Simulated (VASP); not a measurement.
Input:

```
CELL_PARAMETERS angstrom
      3.75000     0.00000     0.00000
      0.00000     3.75000     0.00000
      0.00000     0.00000     3.75000
ATOMIC_POSITIONS crystal
  Cu 0.00000 0.50000 0.50000
  Cu 0.50000 0.00000 0.50000
  Cu 0.50000 0.50000 0.00000
  Au 0.00000 0.00000 0.00000
```

These are PBE GGA + U (Dudarev), VASP's PBE PAW potentials (set 64) (plane waves; VASP) values and carry that method's errors. Run with 400 eV cut-off, 7×7×7 Γ-centred mesh, first-order Methfessel-Paxton smearing of 0.10 eV, potentials Cu Au, U − J: Cu 5.00 eV.

**Question.** Give the stress tensor in GPa (positive for a compressed cell).

**Answer.** 
```
1.26  0.00  0.00
0.00  1.26  0.00
0.00  0.00  1.26
```
The pressure is its mean diagonal, 1.26 GPa.

The compound is Cu3Au in the L1_2 structure. The cell was not relaxed at this level. The run is one of a series of settings (LDAU = .TRUE., LDAUJ = 0 0, LDAUL = 2 -1, LDAUTYPE = 2, LDAUU = 5.0 0 against the base run), some of them coarse on purpose.
